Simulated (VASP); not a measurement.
# SbAs2N: structure and properties in VASP, part 2 of 4

Wanted: the relaxed cell of SbAs2N and its properties. The cell is invented: it takes the structure of a Materials Project entry for SbAs (space group 160 there), with some of its atoms replaced by other elements, volume scaled by an estimate. It may not be a known or stable phase.

VASP 6.6.1, plane waves and PAW; the level of theory is named at each step.

Still holding for the runs below: The k-mesh is coarse for a metal.

So far. Step 3 (Relaxing cell and atoms (LDA)): It ends with a largest force of 0.004 eV/Å and a pressure of -0.01 GPa.

### 4. Single point with fields (LDA)

Level of this step: LDA; plane waves and PAW (Sb, As, N); invented cell (VASP).

The relaxed cell gets a fresh self-consistent run, on a basis set for its own volume, to fix the density and to check the remaining stress.

File INCAR:

```
SYSTEM = SbAs2N
PREC = Accurate
ENCUT = 520
EDIFF = 1E-06
NELM = 100
ISMEAR = -1
SIGMA = 0.05
LREAL = .FALSE.
ALGO = Normal
GGA = CA
NBANDS = 16
LORBIT = 11
LWAVE = .FALSE.
LCHARG = .TRUE.
ISIF = 2
LELF = .TRUE.
LVHAR = .TRUE.
```

File POSCAR:

```
SbAs2N
1.0
    4.2432892473      0.0000000000     -0.7993069669
    0.0000000000      3.5446430300      0.0000000000
   -1.6100582634      0.0000000000      5.6137522406
Sb As N
1 2 1
Direct
    0.5862297837      0.0000000000      0.7675427822
    0.0873000564      0.5000000000      0.6746475098
    0.5373421872      0.0000000000      0.2304842762
    0.7891199726      0.5000000000      0.3273294318
```

File KPOINTS:

```
Automatic mesh
0
Gamma
7 8 5
0 0 0
```

Potentials, in the order of the species: Sb, As and N (LDA family, release 64).

Launch:

```bash
> mpirun -np 2 vasp_std
```

The program printed:

```text
[banner, memory and clock lines left out]
running    2 mpi-ranks, on    1 nodes
 distrk:  each k-point on    2 cores,    1 groups
 distr:  one band on    1 cores,    2 groups

 POSCAR found type information on POSCAR SbAsN
 POSCAR found :  3 types and       4 ions
 LDA part: xc-table for (Slater(with rela. corr.)+CA(PZ))
 , standard interpolation
 POSCAR, INCAR and KPOINTS ok, starting setup
 FFT: planning ... GRIDC
 FFT: planning ... GRID_SOFT
 FFT: planning ... GRID
 WAVECAR not read
 entering main loop
       N       E                     dE             d eps       ncg     rms          rms(c)
DAV:   1     0.943840496423E+02    0.94384E+02   -0.81778E+03  2880   0.106E+03
DAV:   2    -0.165090933684E+02   -0.11089E+03   -0.10702E+03  4024   0.184E+02
DAV:   3    -0.244797617540E+02   -0.79707E+01   -0.79000E+01  3752   0.584E+01
DAV:   4    -0.245675622583E+02   -0.87801E-01   -0.87736E-01  3512   0.674E+00
DAV:   5    -0.245686897295E+02   -0.11275E-02   -0.11273E-02  3800   0.761E-01    0.949E+00
DAV:   6    -0.229608652656E+02    0.16078E+01   -0.95704E+00  3392   0.256E+01    0.502E+00
DAV:   7    -0.227434746301E+02    0.21739E+00   -0.20675E+00  3400   0.875E+00    0.283E+00
DAV:   8    -0.227317419393E+02    0.11733E-01   -0.35356E-01  3336   0.381E+00    0.881E-01
DAV:   9    -0.227201096233E+02    0.11632E-01   -0.43104E-02  4136   0.145E+00    0.158E-01
DAV:  10    -0.227203775665E+02   -0.26794E-03   -0.57014E-03  3240   0.510E-01    0.757E-02
DAV:  11    -0.227203844567E+02   -0.68902E-05   -0.32135E-04  3792   0.122E-01    0.309E-02
DAV:  12    -0.227203832679E+02    0.11888E-05   -0.35278E-05  3688   0.390E-02    0.125E-02
DAV:  13    -0.227203833670E+02   -0.99151E-07   -0.50335E-06  3208   0.157E-02
   1 F= -.22720383E+02 E0= -.22717497E+02  d E =-.577189E-02
```

The job ended after 20 s (2 MPI ranks of Intel Xeon 6975P-C (Granite Rapids), shared host; peak memory 0.42 GiB; 38 s of CPU time).

Parts of OUTCAR (step 4):

```text
  LATTYP: Found a simple monoclinic cell.
 ALAT       =     4.3179156156
 B/A-ratio  =     0.8209153086
 C/A-ratio  =     1.2708706139
 COS(beta)  =    -0.3091563785

The static configuration has the point symmetry C_1h.

 Found     90 irreducible k-points:

   dimension x,y,z NGX =    32 NGY =   28 NGZ =   48
   dimension x,y,z NGXF=    64 NGYF=   56 NGZF=   96

   ENCUT  =  520.0 eV  38.22 Ry    6.18 a.u.   8.03  6.59 10.86*2*pi/ulx,y,z

   NELECT =      20.0000    total number of electrons

 E-fermi :   5.8921

 k-point     1 :       0.0000    0.0000    0.0000
  band No.  band energies     occupation
    ...
      7       1.9936      2.00000
      8       3.4587      2.00000
      9       4.8623      2.00000
     10       4.9029      2.00000
     11       5.5660      1.99707
     12       9.2572      0.00000
     13       9.7141      0.00000
     14       9.9313      0.00000
     15      10.8677      0.00000
     16      12.0875      0.00000

 k-point     2 :       0.1429    0.0000    0.0000
  band No.  band energies     occupation
    ...
      7       2.8146      2.00000
      8       3.5079      2.00000
      9       4.9529      2.00000
     10       5.0008      2.00000
     11       5.7095      1.94944
     12       9.0582      0.00000
     13       9.6172      0.00000
     14      10.0362      0.00000
     15      11.0201      0.00000
     16      11.5458      0.00000

  Total        0.0106602      0.0007417     -0.0044257      0.0000000      0.0000000      0.0017240
  in kB        0.2138307      0.0148768     -0.0887747      0.0000000      0.0000000      0.0345805
  external PRESSURE =       0.0466443 kB  Pullay stress =       0.0000000 kB

 POSITION                                       TOTAL-FORCE (eV/Angst)
 -----------------------------------------------------------------------------------
      1.25175      0.00000      3.84022         0.003600      0.000000      0.001293
     -0.71578      1.77232      3.71752        -0.003103      0.000000     -0.002436
      1.90901      0.00000      0.86438         0.000848      0.000000      0.000994
      2.82144      1.77232      1.20680        -0.001346      0.000000      0.000150
 -----------------------------------------------------------------------------------
    total drift:                               -0.000041     -0.000000     -0.000759

  FREE ENERGIE OF THE ION-ELECTRON SYSTEM (eV)
  ---------------------------------------------------
  free  energy   TOTEN  =       -22.7203833670 eV

  energy  without entropy=      -22.7146114819  energy(sigma->0) =      -22.71749742

 total charge
# of ion       s       p       d       tot
------------------------------------------
    1        1.222   1.169   0.057   2.448
    2        1.281   1.427   0.096   2.804
    3        1.317   1.247   0.083   2.647
    4        1.265   2.340   0.000   3.605
--------------------------------------------------
tot          5.084   6.183   0.237  11.505

[... 3 parts as in an earlier step ...]

[... 7 further parts left out ...]
```

This step gave:

```
SCF cycles : 13
pressure   : 0.004664 GPa
```

Valence electrons inside each PAW sphere by angular momentum. Sphere charges, by row:

| atom | s (e) | p (e) | d (e) | tot (e) |
| --- | --- | --- | --- | --- |
| Sb1 | 1.222 | 1.169 | 0.057 | 2.448 |
| As2 | 1.281 | 1.427 | 0.096 | 2.804 |
| As3 | 1.317 | 1.247 | 0.083 | 2.647 |
| N4 | 1.265 | 2.34 | 0 | 3.605 |

Electrostatic potential energy in the ac plane at fractional y = 0.000, with atoms of Sb and As within 0.2 Å of it. With pseudopotentials it is smooth inside the atoms' cores, unlike the true potential.

Ten even steps from '_' (-84 eV) to '@' (4 eV), each cell a mean:
```
@@@@@@@@@@@@@@@@%%####%%@@@@
@@@@@@@@@@@@%%**==::--**%%@@
@@@@@@@@@@%%**::____..==%%@@
@@@@@@@@@@##::______..++%%@@
@@@@@@@@%%++..______--##@@@@
@@@@@@@@%%==..____::**@@@@@@
@@@@@@@@%%**====++##@@@@@@@@
@@@@@@@@@@%%%%%%%%@@@@@@@@@@
@@@@@@@@@@@@@@@@@@@@@@@@@@@@
@@@@@@@@@@@@@@@@@@@@@@@@@@@@
@@@@@@@@@@@@@@%%####%%@@@@@@
@@@@@@@@@@@@%%++====**%%@@@@
@@@@@@@@@@##====++==++%%@@@@
@@@@@@@@%%++==##**==**%%@@@@
@@@@@@@@%%====++==++%%@@@@@@
@@@@@@@@%%++====++%%@@@@@@@@
@@@@@@@@%%######%%@@@@@@@@@@
@@@@@@@@@@@@@@@@@@@@@@@@@@@@
```
Columns run along a (4.3 Å; values clipped at the 3rd and 97th percentile), rows up along c (5.8 Å). Atoms in or near the plane, at fractional coordinates: Sb at (0.59, 0.77), As at (0.54, 0.23).

ELF in the ac plane at fractional y = 0.000, with atoms of Sb and As within 0.2 Å of it. It is the smooth field of the valence electrons, not physical close to the nuclei.

Ten even steps from '0' (0.03) to '9' (0.94), each cell a mean:
```
10123457889986
10001357889986
10001467788985
00013566678873
00124676778852
01245777888631
01246788886310
01245788764200
00124566543210
00012356765410
00002578887521
00025899887631
00158998777631
00389997677520
01599997776410
01699999886321
11589999876542
11367887777774
```
Columns run along a (4.3 Å), rows up along c (5.8 Å). Atoms in or near the plane, at fractional coordinates: Sb at (0.59, 0.77), As at (0.54, 0.23).

Valence density in the ac plane at fractional y = 0.000, with atoms of Sb and As within 0.2 Å of it. It is the smooth field of the valence electrons, not physical close to the nuclei.

Values in e/Å³, 18 rows by 14 columns, each cell a mean:
```
 0.09  0.07  0.08  0.11  0.15  0.20  0.26  0.34  0.38  0.39  0.37  0.32  0.23  0.15
 0.09  0.07  0.07  0.09  0.13  0.20  0.28  0.38  0.37  0.33  0.36  0.37  0.28  0.17
 0.09  0.07  0.07  0.10  0.15  0.25  0.34  0.28  0.11  0.06  0.25  0.38  0.29  0.17
 0.09  0.08  0.10  0.14  0.22  0.32  0.29 -0.03 -0.27 -0.13  0.23  0.38  0.26  0.15
 0.10  0.10  0.13  0.19  0.28  0.34  0.22 -0.12 -0.20  0.07  0.33  0.34  0.21  0.13
 0.10  0.12  0.15  0.21  0.30  0.35  0.25  0.11  0.16  0.33  0.36  0.25  0.15  0.11
 0.10  0.11  0.14  0.20  0.27  0.33  0.35  0.36  0.39  0.35  0.25  0.16  0.11  0.09
 0.08  0.09  0.12  0.15  0.21  0.27  0.31  0.33  0.31  0.25  0.18  0.12  0.09  0.08
 0.07  0.07  0.08  0.10  0.14  0.18  0.22  0.24  0.24  0.21  0.17  0.13  0.10  0.08
 0.06  0.05  0.05  0.07  0.09  0.13  0.19  0.25  0.29  0.30  0.25  0.18  0.12  0.08
 0.05  0.04  0.04  0.05  0.09  0.17  0.27  0.42  0.48  0.47  0.38  0.26  0.15  0.08
 0.04  0.03  0.04  0.06  0.13  0.28  0.47  0.59  0.54  0.52  0.47  0.31  0.16  0.08
 0.03  0.03  0.05  0.10  0.24  0.49  0.58  0.28  0.14  0.36  0.46  0.30  0.14  0.07
 0.03  0.04  0.07  0.17  0.38  0.59  0.40 -0.09 -0.03  0.37  0.42  0.24  0.11  0.05
 0.03  0.05  0.10  0.23  0.48  0.60  0.35  0.10  0.29  0.49  0.35  0.18  0.08  0.05
 0.05  0.06  0.12  0.26  0.48  0.62  0.58  0.56  0.56  0.42  0.25  0.14  0.08  0.05
 0.06  0.07  0.12  0.23  0.38  0.52  0.56  0.53  0.44  0.32  0.22  0.15  0.10  0.07
 0.07  0.07  0.10  0.17  0.25  0.33  0.37  0.37  0.35  0.31  0.27  0.21  0.15  0.11
```
Columns run along a (4.3 Å), rows up along c (5.8 Å). Atoms in or near the plane, at fractional coordinates: Sb at (0.59, 0.77), As at (0.54, 0.23).

In this run the pressure is 0.00 GPa, small enough to go on.

### 5. Band structure (LDA)

Levels along the symmetry lines show where the bands peak and cross; KPOINTS_OPT computes them in the converged potential.

File INCAR:

```
SYSTEM = SbAs2N
PREC = Accurate
ENCUT = 520
EDIFF = 1E-06
NELM = 100
ISMEAR = -1
SIGMA = 0.05
LREAL = .FALSE.
ALGO = Normal
GGA = CA
NBANDS = 24
LORBIT = 11
LWAVE = .FALSE.
LCHARG = .FALSE.
KPAR = 2
```

POSCAR is that of step 4.

KPOINTS is that of step 4.

File KPOINTS_OPT:

```
Line mode
16
Line-mode
Reciprocal
  0.00000000   0.00000000   0.00000000 GAMMA
  0.00000000   0.00000000  -0.50000000 Y

  0.00000000   0.00000000  -0.50000000 Y
 -0.41835353   0.00000000  -0.24601664 H

 -0.41835353   0.00000000  -0.24601664 H
 -0.50000000   0.00000000   0.00000000 C

 -0.50000000   0.00000000   0.00000000 C
 -0.50000000  -0.50000000   0.00000000 E

 -0.50000000  -0.50000000   0.00000000 E
 -0.58164647  -0.50000000   0.24601664 M1

 -0.58164647  -0.50000000   0.24601664 M1
 -0.50000000  -0.50000000   0.50000000 A

 -0.50000000  -0.50000000   0.50000000 A
 -0.50000000   0.00000000   0.50000000 X

 -0.50000000   0.00000000   0.50000000 X
 -0.58164647   0.00000000   0.24601664 H1

 -0.41835353  -0.50000000  -0.24601664 M
  0.00000000  -0.50000000  -0.50000000 D

  0.00000000  -0.50000000  -0.50000000 D
  0.00000000  -0.50000000   0.00000000 Z

  0.00000000   0.00000000  -0.50000000 Y
  0.00000000  -0.50000000  -0.50000000 D
```

Launch:

```bash
> mpirun -np 2 vasp_std
```

The program printed:

```text
[... set-up lines as in an earlier step ...]
 entering main loop
       N       E                     dE             d eps       ncg     rms          rms(c)
DAV:   1     0.777975887909E+02    0.77798E+02   -0.77177E+03  4320   0.703E+02
DAV:   2    -0.177734592523E+02   -0.95571E+02   -0.90351E+02  5704   0.138E+02
DAV:   3    -0.245142159165E+02   -0.67408E+01   -0.66595E+01  5576   0.383E+01
DAV:   4    -0.245682152414E+02   -0.53999E-01   -0.53986E-01  4888   0.398E+00
DAV:   5    -0.245687047123E+02   -0.48947E-03   -0.48947E-03  5552   0.390E-01    0.949E+00
DAV:   6    -0.229675040251E+02    0.16012E+01   -0.53936E+00  4800   0.171E+01    0.506E+00
DAV:   7    -0.227483440173E+02    0.21916E+00   -0.18983E+00  4688   0.595E+00    0.277E+00
DAV:   8    -0.227252409264E+02    0.23103E-01   -0.20965E-01  5008   0.214E+00    0.759E-01
DAV:   9    -0.227203378458E+02    0.49031E-02   -0.99985E-03  5456   0.545E-01    0.170E-01
DAV:  10    -0.227203853764E+02   -0.47531E-04   -0.22090E-03  5136   0.220E-01    0.835E-02
DAV:  11    -0.227203830102E+02    0.23661E-05   -0.10634E-04  5472   0.528E-02    0.266E-02
DAV:  12    -0.227203834229E+02   -0.41269E-06   -0.14752E-05  5240   0.183E-02    0.990E-03
DAV:  13    -0.227203833210E+02    0.10193E-06   -0.12706E-06  3480   0.560E-03
   1 F= -.22720383E+02 E0= -.22717497E+02  d E =-.577260E-02
 Start KPOINTS_OPT (optional k-point list driver)
k-point batch [1-90\176]
       N       E                     dE             ncg
DAV:   1     0.742943169262E+04   -0.38509E+05     4320
DAV:   2    -0.921318635627E+03   -0.83508E+04     5704
DAV:   3    -0.146467670547E+04   -0.54336E+03     5624
DAV:   4    -0.146900748298E+04   -0.43308E+01     4800
DAV:   5    -0.146904851034E+04   -0.41027E-01     5632
DAV:   6    -0.146904930418E+04   -0.79384E-03     4984
DAV:   7    -0.146904932566E+04   -0.21484E-04     5648
DAV:   8    -0.146904932625E+04   -0.58811E-06     3984
k-point batch [91-176\176]
       N       E                     dE             ncg
DAV:   1     0.995159169183E+04   -0.44234E+05     4128
DAV:   2     0.221174124661E+04   -0.77399E+04     5408
DAV:   3     0.170331930374E+04   -0.50842E+03     5352
DAV:   4     0.169912073535E+04   -0.41986E+01     4512
DAV:   5     0.169908301537E+04   -0.37720E-01     5368
DAV:   6     0.169908231467E+04   -0.70070E-03     4712
DAV:   7     0.169908229699E+04   -0.17683E-04     5424
DAV:   8     0.169908229654E+04   -0.44359E-06     3552
```

Run time: 53 s. Hardware: 2 MPI ranks; peak memory 0.73 GiB.

OUTCAR, selected parts (step 5):

```text
   k-points           NKPTS =     90   k-points in BZ     NKDIM =     90   number of bands    NBANDS=     24

   NELECT =      20.0000    total number of electrons

 E-fermi :   5.8922

 k-point     1 :       0.0000    0.0000    0.0000
  band No.  band energies     occupation
    ...
      7       1.9937      2.00000
      8       3.4588      2.00000
      9       4.8625      2.00000
     10       4.9030      2.00000
     11       5.5660      1.99707
     12       9.2573      0.00000
     13       9.7141      0.00000
     14       9.9313      0.00000
     15      10.8678      0.00000
     16      12.0863      0.00000
    ...

  Total        0.0075535     -0.0012455     -0.0066610      0.0000000      0.0000000      0.0023374
  in kB        0.1515132     -0.0249839     -0.1336103      0.0000000      0.0000000      0.0468851
  external PRESSURE =      -0.0023603 kB  Pullay stress =       0.0000000 kB

 POSITION                                       TOTAL-FORCE (eV/Angst)
 -----------------------------------------------------------------------------------
      1.25175      0.00000      3.84022         0.003607      0.000000      0.001283
     -0.71578      1.77232      3.71752        -0.003010      0.000000     -0.002241
      1.90901      0.00000      0.86438         0.000632      0.000000      0.000939
      2.82144      1.77232      1.20680        -0.001229      0.000000      0.000018
 -----------------------------------------------------------------------------------
    total drift:                                0.000026     -0.000000     -0.000763

  FREE ENERGIE OF THE ION-ELECTRON SYSTEM (eV)
  ---------------------------------------------------
  free  energy   TOTEN  =       -22.7203833210 eV

  energy  without entropy=      -22.7146107200  energy(sigma->0) =      -22.71749702

[... 8 parts as in an earlier step ...]

[... 8 further parts left out ...]
```

Spin-orbit coupling is off here; with elements this heavy it splits and shifts levels by tenths of an eV or more.

This step gave:

| Property | Result |
| --- | --- |
| bands | 24 |
| pressure | -2.36e-4 GPa |

Electronic bands along the path, in eV, zero at the Fermi level; # counts the bands kept:

| point | #5 | #6 | #7 | #8 | #9 | #10 | #11 | #12 |
| --- | --- | --- | --- | --- | --- | --- | --- | --- |
| Γ | -3.90 | -2.43 | -1.03 | -0.99 | -0.33 | 3.37 | 3.82 | 4.04 |
| 0.47 of the way | -3.98 | -2.48 | -1.24 | -0.98 | 0.04 | 2.06 | 4.13 | 4.19 |
| Y | -3.88 | -2.46 | -1.53 | -0.53 | 0.07 | 0.88 | 3.65 | 4.62 |
| 0.47 of the way | -3.59 | -2.07 | -1.26 | -0.36 | -0.18 | 1.66 | 3.67 | 3.87 |
| H | -3.79 | -1.18 | -0.53 | -0.53 | 0.77 | 2.41 | 2.84 | 3.34 |
| 0.47 of the way | -4.09 | -1.17 | -0.52 | -0.39 | 1.30 | 2.33 | 2.59 | 3.54 |
| C | -4.22 | -1.18 | -0.51 | -0.32 | 1.62 | 2.30 | 2.33 | 3.71 |
| 0.53 of the way | -4.67 | -2.99 | -1.87 | -1.37 | 1.88 | 2.25 | 3.62 | 5.16 |
| E | -4.50 | -4.00 | -2.86 | -1.82 | 1.03 | 3.43 | 4.80 | 5.08 |
| 0.47 of the way | -4.58 | -3.79 | -2.76 | -1.89 | 1.14 | 3.39 | 4.48 | 4.74 |
| M1 | -4.80 | -3.20 | -2.46 | -2.01 | 1.49 | 2.70 | 3.95 | 4.48 |
| 0.47 of the way | -5.31 | -3.48 | -2.11 | -1.72 | 1.32 | 2.69 | 3.97 | 4.25 |
| A | -5.17 | -4.21 | -1.91 | -0.67 | 0.01 | 3.58 | 3.97 | 4.38 |
| 0.47 of the way | -3.84 | -2.60 | -2.47 | -0.80 | 0.78 | 1.56 | 3.81 | 4.54 |
| X | -2.56 | -1.92 | -0.72 | 0.00 | 0.51 | 2.02 | 2.30 | 3.32 |
| 0.47 of the way | -2.94 | -1.44 | -0.82 | -0.17 | 0.55 | 2.14 | 2.61 | 3.31 |
| H1 | -3.79 | -1.18 | -0.53 | -0.53 | 0.77 | 2.41 | 2.84 | 3.34 |
| jump to M | -4.80 | -3.20 | -2.46 | -2.01 | 1.49 | 2.70 | 3.95 | 4.48 |
| 0.47 of the way | -4.10 | -2.19 | -1.99 | -1.21 | 0.64 | 1.54 | 3.00 | 3.07 |
| D | -3.32 | -1.43 | -1.18 | -0.38 | -0.13 | 0.33 | 1.13 | 1.62 |
| 0.53 of the way | -3.43 | -2.62 | -1.23 | -0.99 | 0.17 | 0.75 | 1.93 | 3.34 |
| Z | -3.46 | -2.89 | -1.32 | -0.72 | -0.01 | 0.52 | 3.22 | 4.01 |
| jump to Y | -3.88 | -2.46 | -1.53 | -0.53 | 0.07 | 0.88 | 3.65 | 4.62 |
| 0.53 of the way | -3.63 | -2.19 | -1.87 | -0.12 | 0.55 | 2.00 | 2.28 | 2.70 |
| D | -3.32 | -1.43 | -1.18 | -0.38 | -0.13 | 0.33 | 1.13 | 1.62 |

Of the projections kept (Sb, As, N), the largest for each band there; the rest of the weight can lie on other orbitals:

| point | #5 | #6 | #7 | #8 | #9 | #10 | #11 | #12 |
| --- | --- | --- | --- | --- | --- | --- | --- | --- |
| Γ | As 0.60 | N 0.59 | N 0.61 | As 0.56 | As 0.88 | As 0.58 | As 0.64 | As 0.68 |
| Y | As 0.56 | N 0.38 | As 0.62 | As 0.78 | Sb 0.45 | As 0.69 | As 0.50 | As 0.51 |
| H | As 0.46 | As 0.52 | N 0.45 | As 0.70 | As 0.60 | Sb 0.67 | As 0.54 | As 0.52 |
| C | N 0.48 | As 0.52 | As 0.74 | N 0.49 | As 0.61 | Sb 0.71 | As 0.52 | As 0.45 |
| E | N 0.51 | As 0.60 | N 0.74 | As 0.51 | As 0.70 | As 0.61 | N 0.61 | As 0.38 |
| M1 | As 0.49 | As 0.52 | N 0.72 | As 0.56 | As 0.62 | As 0.47 | As 0.51 | As 0.43 |

There is no gap at this level.

(Continued in part 3 of 4.)

[Lines on the potential files, build, host, timing and source positions are cut from VASP's logs without a mark.]

[Logs are printed without paths, hosts, clocks, repeated set-up lines and the standing remarks that a program may print on its own settings, such as how far it seeks lower states.]

[Hosts, paths, dates, database ids (printed as entryN), source tags and the programs' standing remarks are cut or masked in the printed files.]

[A measured line is paired with the nearest computed mode of its activity, which favours agreement.]

[In band tables of VASP the shares of atoms and orbitals are scaled to a sum of 1 inside the atoms' spheres.]
